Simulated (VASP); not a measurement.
# Ho2O (P4/mmm) in VASP: further runs

Runs on Ho2O. Level: PBE. Tasks: relaxation of cell and atoms.

All numbers are computed with VASP 6.6.1; they aren't measurements. Logs are shortened: lines on timing, memory, paths and dates and some standing lists are left out, and cuts for length are marked.

### 1 The cell of the first run

The structure is tetragonal, space group P4/mmm (No. 123). The conventional cell has a = 2.960 Å, b = 2.960 Å, c = 7.196 Å, α = 90.00°, β = 90.00°, γ = 90.00°. Ho (site symmetry 4mm) has 1 O at 1.87 Å within 2.5 Å. Within 2.5 Å of O (site symmetry 4/mmm) lie 2 Ho at 1.87 Å.

The cell was built from a structure type or drawn by symmetry, and may not be a known phase.

### 2 Relaxation of cell and atoms, PBE

Contents of INCAR:

```
ALGO = Normal ; EDIFF = 1E-7
EDIFFG = -0.08 ; ENCUT = 600
GGA = PE ; GGA_COMPAT = False
IBRION = 2 ; ISIF = 3
ISMEAR = 0 ; LASPH = True
LCHARG = False ; LMAXMIX = 6
LREAL = False ; LWAVE = False
NELM = 200 ; NELMIN = 4
NSW = 36 ; PREC = Accurate
SIGMA = 0.2
```

Contents of KPOINTS:

```
k-points
0
Gamma
  7 7 3
```

Contents of POSCAR:

```
Ho2O
1.0
    2.9599140100      0.0000000000      0.0000000000
    0.0000000000      2.9599140100      0.0000000000
    0.0000000000      0.0000000000      7.1960347900
Ho O
2 1
Direct
    0.0000000000      0.0000000000      0.7395600500
    0.0000000000      0.0000000000      0.2604399500
    0.0000000000      0.0000000000      0.0000000000
```

Potentials or basis: VASP PAW PBE potentials, release 64 (Ho_3, O), 4f in core.

Launch:

```
$ cat potpaw_PBE.64/Ho_3/POTCAR potpaw_PBE.64/O/POTCAR > POTCAR
$ mpirun -np 1 vasp_std > vasp.out
```

OUTCAR:

```text
EDIFF = 1E-7
   EDIFFG = -0.08
   ENCUT = 600
   GGA = PE
   IBRION = 2
   ISIF = 3
   ISMEAR = 0
   LASPH = True
   LREAL = False
   NELM = 200
   NELMIN = 4
   NSW = 36
   PREC = Accurate

 ion  position               nearest neighbor table
   1  0.000  0.000  0.740-   3 1.87   2 3.45   2 3.75
   2  0.000  0.000  0.260-   3 1.87   1 3.45   1 3.75
   3  0.000  0.000  0.000-   1 1.87   2 1.87

  LATTYP: Found a simple tetragonal cell.
 ALAT       =     2.9599140100
 C/A-ratio  =     2.4311634614

  Lattice vectors:

 A1 = (   2.9599140100,   0.0000000000,   0.0000000000)
 A2 = (   0.0000000000,   2.9599140100,   0.0000000000)
 A3 = (   0.0000000000,   0.0000000000,   7.1960347900)

Analysis of symmetry for initial positions (statically):
=====================================================================
 Subroutine PRICEL returns:
 Original cell was already a primitive cell.

 Routine SETGRP: Setting up the symmetry group for a
 simple tetragonal supercell.

 Subroutine GETGRP returns: Found 16 space group operations
 (whereof 16 operations were pure point group operations)
 out of a pool of 16 trial point group operations.

The static configuration has the point symmetry D_4h.

Analysis of symmetry for dynamics (positions and initial velocities):
=====================================================================
 Subroutine PRICEL returns:
 Original cell was already a primitive cell.

 Routine SETGRP: Setting up the symmetry group for a
 simple tetragonal supercell.

 Subroutine GETGRP returns: Found 16 space group operations
 (whereof 16 operations were pure point group operations)
 out of a pool of 16 trial point group operations.

The dynamic configuration has the point symmetry D_4h.

 Subroutine INISYM returns: Found 16 space group operations
 (whereof 16 operations are pure point group operations),
 and found     1 'primitive' translations

----------------------------------------------------------------------------------------

                                     Primitive cell

  volume of cell :      63.0451

  direct lattice vectors                    reciprocal lattice vectors
     2.959914010  0.000000000  0.000000000     0.337847653  0.000000000  0.000000000
     0.000000000  2.959914010  0.000000000     0.000000000  0.337847653  0.000000000
     0.000000000  0.000000000  7.196034790     0.000000000  0.000000000  0.138965420

  length of vectors
     2.959914010  2.959914010  7.196034790     0.337847653  0.337847653  0.138965420

  position of ions in fractional coordinates (direct lattice)
     0.000000000  0.000000000  0.739560050
     0.000000000  0.000000000  0.260439950
     0.000000000  0.000000000  0.000000000

  ion indices of the primitive-cell ions
   primitive index   ion index
                 1           1
                 2           2
                 3           3

----------------------------------------------------------------------------------------

 KPOINTS: k-points

Automatic generation of k-mesh.
 Grid dimensions read from file:
 generate k-points for:    7    7    3

 Generating k-lattice:

  Cartesian coordinates                     Fractional coordinates (reciprocal lattice)
     0.048263950  0.000000000  0.000000000     0.142857143  0.000000000  0.000000000
     0.000000000  0.048263950  0.000000000     0.000000000  0.142857143  0.000000000
     0.000000000  0.000000000  0.046321807     0.000000000  0.000000000  0.333333333

  Length of vectors
     0.048263950  0.048263950  0.046321807

  Shift w.r.t. Gamma in fractional coordinates (k-lattice)
     0.000000000  0.000000000  0.000000000

 Subroutine IBZKPT returns following result:
 ===========================================

 Found     20 irreducible k-points:

 Following reciprocal coordinates:
            Coordinates               Weight
  0.000000  0.000000  0.000000      1.000000
  0.142857  0.000000  0.000000      4.000000
  0.285714  0.000000  0.000000      4.000000
  0.428571  0.000000  0.000000      4.000000
  0.142857  0.142857  0.000000      4.000000
  0.285714  0.142857  0.000000      8.000000
[... 12 lines left out ...]
  0.428571  0.285714  0.333333     16.000000
  0.428571  0.428571  0.333333      8.000000
   k-points           NKPTS =     20   k-points in BZ     NKDIM =     20   number of bands    NBANDS=     16
   number of dos      NEDOS =    301   number of ions     NIONS =      3
   total plane-waves  NPLWV =  34560
   dimension x,y,z NGX =    24 NGY =   24 NGZ =   60
   dimension x,y,z NGXF=    48 NGYF=   48 NGZF=  120
   ions per type =               2   1
   NGX,Y,Z   is equivalent  to a cutoff of  13.48, 13.48, 13.86 a.u.
   NGXF,Y,Z  is equivalent  to a cutoff of  26.96, 26.96, 27.72 a.u.
 SYSTEM =  unknown system
   PREC   = accura    normal or accurate (medium, high low for compatibility)
   ISTART =      0    job   : 0-new  1-cont  2-samecut
   ICHARG =      2    charge: 1-file 2-atom 10-const
   ISPIN  =      1    spin polarized calculation?
   LNONCOLLINEAR =      F non collinear calculations
   LSORBIT =      F    spin-orbit coupling
   LASPH  =      T    aspherical Exc in radial PAW
   ENCUT  =  600.0 eV  44.10 Ry    6.64 a.u.   5.91  5.91 14.37*2*pi/ulx,y,z
   NELM   =    200;   NELMIN=  4; NELMDL= -5     # of ELM steps
   EDIFF  = 0.1E-06   stopping-criterion for ELM
   LREAL  =      F    real-space projection
   EDIFFG = -.8E-01   stopping-criterion for IOM
   NSW    =     36    number of steps for IOM
   IBRION =      2    ionic relax: 0-MD 1-quasi-New 2-CG
   NFREE  =      1    steps in history (QN), initial steepest desc. (CG)
   ISIF   =      3    stress and relaxation
   ISYM   =      2    0-nonsym 1-usesym 2-fastsym
   POTIM  = 0.5000    time-step for ionic-motion
   TEBEG  =    0.0;   TEEND  =   0.0 temperature during run
   PSTRESS=    0.0 pullay stress
   NELECT =      24.0000    total number of electrons
   NUPDOWN=      -1.0000    fix difference up-down
   EMIN   =  10.00;   EMAX   =-10.00  energy-range for DOS
   EFERMI =   0.00;   METHOD = LEGACY
   ISMEAR =     0;   SIGMA  =   0.20  broadening in eV -4-tet -1-fermi 0-gaus
   EFERMI_NEDOS =   21; number of points for ismear=-14 and -15
   IALGO  =     38    algorithm
   IMIX   =      4    mixing-type and parameters
     AMIX     =   0.40;   BMIX     =  1.00
     AMIX_MAG =   1.60;   BMIX_MAG =  1.00
  volume/ion in A,a.u.               =      21.02       141.82
  Fermi-wavevector in a.u.,A,eV,Ry     =   1.186483  2.242127 19.153484  1.407741
  Thomas-Fermi vector in A             =   2.322654
   LORBIT       =      0    0 simple, 1 ext, 2 COOP (PROOUT), +10 PAW based schemes
   GGA     = PE    functional components
   LHFCALC =     F    Hartree Fock is set to
   AEXX    =    0.0000 exact exchange contribution
   IVDW    =     0    specifies the selected vdW correction
   LEPSILON=     F    determine dielectric tensor
   LRPA    =     F    only Hartree local field effects (RPA)
 conjugate gradient relaxation of ions
 non-spin polarized calculation
 Gauss-broadening in eV      SIGMA  =   0.20
  energy-cutoff  :      600.00
  volume of cell :       63.05
 maximum number of plane-waves:      2124
 NGX is ok and might be reduce to    24
   NGX = 11   NGY = 11   NGZ = 29

--------------------------------------- Ionic step        1  -------------------------------------------

 number of electron      23.9999996 magnetization

 Free energy of the ion-electron system (eV)
  ---------------------------------------------------
  ext. energy  EPLUGINS =         0.00000000
  ---------------------------------------------------
  free energy    TOTEN  =       -15.74738543 eV

  energy without entropy =      -15.71524949  energy(sigma->0) =      -15.73131746

 E-fermi :   3.4522     XC(G=0): -10.1993

 val. band max:        3.4339124074   @ k =   0.2857   0.0000   0.3333
 cond. band min:       3.5775024450   @ k =   0.2857   0.2857   0.3333
 fundamental gap:      0.1435900376
 Fermi energy:         3.4521773038

 k-point     1 :       0.0000    0.0000    0.0000
  band No.  band energies     occupation
      1     -21.8150      2.00000
      2     -20.5946      2.00000
      3     -19.5288      2.00000
      4     -19.5288      2.00000
      5     -19.4920      2.00000
      6     -19.4920      2.00000
[... 8 lines left out ...]
     15       3.1430      1.97120
     16       8.8796      0.00000
[... 463 lines left out ...]
  FREE ENERGIE OF THE ION-ELECTRON SYSTEM (eV)
  ---------------------------------------------------
  free  energy   TOTEN  =       -16.3697352707 eV

  energy  without entropy=      -16.3349209243  energy(sigma->0) =      -16.35232810

[... ionic steps 4 to 10 ...]

--------------------------------------- Ionic step       11  -------------------------------------------

 number of electron      23.9999998 magnetization

------------------------ aborting loop because EDIFF is reached ----------------------------------------

  FORCE on cell =-STRESS in cart. coord.  units (eV):
  Direction    XX          YY          ZZ          XY          YZ          ZX
  --------------------------------------------------------------------------------------
  -------------------------------------------------------------------------------------
  Total       -0.0179707     -0.0179707      0.3756439      0.0000000      0.0000000     -0.0000000
  in kB       -0.3121154     -0.3121154      6.5241912      0.0000000      0.0000000     -0.0000000
  external PRESSURE =       1.9666535 kB  Pullay stress =       0.0000000 kB
[... 59 lines left out ...]
  energy  without entropy=      -17.2100627089  energy(sigma->0) =      -17.24189288

--------------------------------------- Ionic step       13  -------------------------------------------

 number of electron      23.9999999 magnetization

 Free energy of the ion-electron system (eV)
  ---------------------------------------------------
  ext. energy  EPLUGINS =         0.00000000
  ---------------------------------------------------
  free energy    TOTEN  =       -17.27665106 eV

  energy without entropy =      -17.21462550  energy(sigma->0) =      -17.24563828

 E-fermi :   1.7052     XC(G=0):  -8.5938

 val. band max:        1.6176924917   @ k =   0.1429   0.0000   0.0000
 cond. band min:       1.7101055900   @ k =   0.2857   0.2857   0.3333
 fundamental gap:      0.0924130983
 Fermi energy:         1.7051520594

 k-point     1 :       0.0000    0.0000    0.0000
  band No.  band energies     occupation
      1     -23.4524      2.00000
      2     -22.8227      2.00000
      3     -22.6016      2.00000
      4     -22.6016      2.00000
      5     -22.5807      2.00000
      6     -22.5807      2.00000
[... 8 lines left out ...]
     15       1.9308      0.11051
     16       6.0286      0.00000
[... 389 lines left out ...]
  FREE ENERGIE OF THE ION-ELECTRON SYSTEM (eV)
  ---------------------------------------------------
  free  energy   TOTEN  =       -17.2766510572 eV

  energy  without entropy=      -17.2146254980  energy(sigma->0) =      -17.24563828

 reached required accuracy - stopping structural energy minimisation
```

It took 3.2 min on 1 thread of Intel Xeon Platinum 8488C (Sapphire Rapids), shared host; peak memory 0.21 GiB.

Results:

```yaml
Free_energy: -17.2767 eV
Relaxed_volume: 30.81 Å³/atom
Relaxed_cell: a = 3.493 Å, b = 3.493 Å, c = 7.574 Å, α = 90.00°, β = 90.00°, γ = 90.00°
Space_group_after_relaxing_to_0.1_Å: P4/mmm (No. 123)
Pressure_after_relaxing: 0.0 GPa
Largest_force_after_relaxing: 0.020 eV/Å
Band_gap_on_the_k_mesh: zero (bands 12 and 13 overlap by 0.75 eV)
```

Forces in eV/Å, atoms in the order of the input:
```
Ho   0.000  0.000  0.020
Ho   0.000  0.000 -0.020
O    0.000  0.000  0.000
```

Final structure:
```xyz
3
Lattice="3.4932 0.0000 0.0000 0.0000 3.4932 0.0000 0.0000 0.0000 7.5741" Properties=species:S:1:pos:R:3 pbc="T T T"
Ho    0.0000    0.0000    5.5875
Ho    0.0000    0.0000    1.9866
O     0.0000    0.0000    0.0000
```

Levels at points of the mesh, in eV from the Fermi level:
```tsv
k point	band 8	band 9	band 10	band 11	band 12	band 13	band 14	band 15	band 16
(0.00, 0.00, 0.00)	-4.44	-3.80	-3.40	-3.40	-2.35	-0.22	-0.16	0.23	4.32
```

Caveat: the electronic state changed during the relaxation; the volume moved by over 15 % at a fixed basis, so the end points are rough; spin-orbit coupling is left out, which moves the levels of the heavy elements; the 4f electrons are frozen in the core, so they carry no moment and show no levels; the run has no spin polarisation.

### 3 Relaxation of cell and atoms, PBE

This run uses another cell than the first one, of 20.87 Å³/atom.

Contents of INCAR:

```
PREC     = Accurate       # precision mode
ENCUT    = 600            # plane-wave cutoff, eV
EDIFF    = 1E-7           # SCF threshold, eV
ISMEAR   = 0              # smearing method
SIGMA    = 0.2            # smearing width, eV
LREAL    = False          # projectors in reciprocal space
LASPH    = True           # aspherical terms in the spheres
NELM     = 200            # most SCF steps
ALGO     = Normal         # electronic algorithm
ISIF     = 3              # what is computed and relaxed
LWAVE    = False          # write WAVECAR
LCHARG   = False          # write CHGCAR
GGA      = PE             # functional
IBRION   = 2              # ionic algorithm
NSW      = 36             # ionic steps
EDIFFG   = -0.08          # ionic threshold
GGA_COMPAT= False        
NELMIN   = 4            
LMAXMIX  = 6              # l up to which the mixer works
```

Contents of KPOINTS:

```
Automatic mesh
0
Gamma
  4 4 6
```

Contents of POSCAR:

```
Ho2O
1.0
    4.5066086600      0.0000000000      0.0000000000
    0.0000000000      4.5066086600      0.0000000000
    0.0000000000      0.0000000000      3.0829598800
Ho O
2 1
Direct
    0.0000000000      0.5000000000      0.0000000000
    0.5000000000      0.0000000000      0.0000000000
    0.5000000000      0.5000000000      0.5000000000
```

Potentials or basis: VASP PAW PBE potentials, release 64 (Ho_3, O), 4f in core.

Launch:

```
$ cat potpaw_PBE.64/Ho_3/POTCAR potpaw_PBE.64/O/POTCAR > POTCAR
$ mpirun -np 1 vasp_std > vasp.out
```

Wall time 1.9 min (1 thread of Intel Xeon Platinum 8488C (Sapphire Rapids), shared host); peak memory 0.21 GiB.

It converged, with:

```
Free energy                           : -17.1005 eV
Relaxed volume                        : 18.14 Å³/atom
Relaxed cell                          : a = 4.253 Å, b = 4.253 Å, c = 3.008 Å, α = 90.00°, β = 90.00°, γ = 90.00°
Space group after relaxing (to 0.1 Å) : P4/mmm (No. 123)
Energy gained by relaxing             : 81.8 meV/atom
Ionic steps                           : 4
Pressure after relaxing               : -0.1 GPa
Band gap on the k mesh                : zero (bands 12 and 13 overlap by 2.13 eV)
```

Stress tensor (GPa, compression positive):
```
-0.43  0.00  0.00
 0.00 -0.43  0.00
 0.00  0.00  0.60
```

Step by step:
| step | energy change (eV) | largest force (eV/Å) | pressure (GPa) | volume (Å³) |
| --- | --- | --- | --- | --- |
| 1 | 0.0000 | 0.0000 | -7.42 | 62.61 |
| 2 | -0.2455 | 0.0000 | 0.17 | 54.23 |
| 3 | -0.2455 | 0.0000 | 0.27 | 54.25 |
| 4 | -0.2454 | 0.0000 | -0.08 | 54.41 |

Final structure:
```
CELL_PARAMETERS angstrom
4.25314 0.00000 0.00000
0.00000 4.25314 0.00000
0.00000 0.00000 3.00790
ATOMIC_POSITIONS crystal
Ho 0.00000 0.50000 0.00000
Ho 0.50000 0.00000 0.00000
O 0.50000 0.50000 0.50000
```

Levels at points of the mesh, in eV from the Fermi level:
```
           k point  band 10  band 11  band 12  band 13  band 14  band 15
(0.00, 0.00, 0.00)    -4.48    -4.09    -1.56    -1.51    -0.40     0.44
(0.50, 0.00, 0.00)    -4.44    -1.89    -1.36     0.15     1.14     2.01
(0.50, 0.50, 0.00)    -4.81    -0.49    -0.49     0.23     0.23     0.30
(0.00, 0.00, 0.50)    -6.38    -1.82    -0.44     0.93     0.93     1.85
(0.50, 0.00, 0.50)    -5.18    -0.64     0.16     0.69     1.53     2.55
(0.50, 0.50, 0.50)    -4.88    -3.15    -0.34    -0.34     0.73     3.48
```

Caveat: spin-orbit coupling is left out, which moves the levels of the heavy elements; the 4f electrons are frozen in the core, so they carry no moment and show no levels; the run has no spin polarisation. Spin polarisation is off, so any magnetic state and its effect on volume and gap are missing.

[end of part 1 of 2]
